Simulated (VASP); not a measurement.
## ZrAl₃ (space group Pm-3m): computed properties

Computed with PBEsol GGA, VASP's PBE PAW potentials (set 64) (plane waves; VASP 6.6.1).

```
Property                                                                                                Value
----------------------------------  -------------------------------------------------------------------------
space group                                                                                       Pm-3m (221)
cell                                a = 4.071 Å, b = 4.071 Å, c = 4.071 Å, α = 90.00°, β = 90.00°, γ = 90.00°
volume per atom                                                                                 16.86 Å³/atom
band gap (over mesh and band path)                                   none (metal, semimetal or under 0.01 eV)
Hill bulk modulus                                                                                     109 GPa
Hill shear modulus                                                                                   42.7 GPa
Poisson's ratio                                                                                         0.327
band gap with spin-orbit coupling                                                             none (metallic)
density                                                                                            4.24 g/cm³
optical Γ-point spectrum                                                    213 (×3), 284 (×3), 336 (×3) cm⁻¹
C11                                                                                                   173 GPa
C12                                                                                                  77.1 GPa
C44                                                                                                  39.4 GPa
```

```cif
data_Al3Zr
_chemical_formula_sum 'Zr1 Al3'
_space_group_name_H-M_alt 'P 1'
_space_group_IT_number 1
_cell_length_a 4.07069
_cell_length_b 4.07069
_cell_length_c 4.07069
_cell_angle_alpha 90.000
_cell_angle_beta 90.000
_cell_angle_gamma 90.000
loop_
_space_group_symop_operation_xyz
  'x, y, z'
loop_
_atom_site_label
_atom_site_type_symbol
_atom_site_fract_x
_atom_site_fract_y
_atom_site_fract_z
_atom_site_occupancy
Zr1 Zr 0.00000 0.00000 0.00000 1
Al1 Al 0.00000 0.50000 0.50000 1
Al2 Al 0.50000 0.00000 0.50000 1
Al3 Al 0.50000 0.50000 0.00000 1
```

Finite-difference elastic constants of metals are sensitive to mesh and smearing; shear constants can be off by tens of GPa.

The structure comes from a computed database's ZrAl3 entry (Pm-3m); how it stands against other phases isn't given here. It was relaxed first. Symmetry was kept, so distortions that lower it aren't found. The electron count is odd and the run is not spin-polarised, which forces a metal.
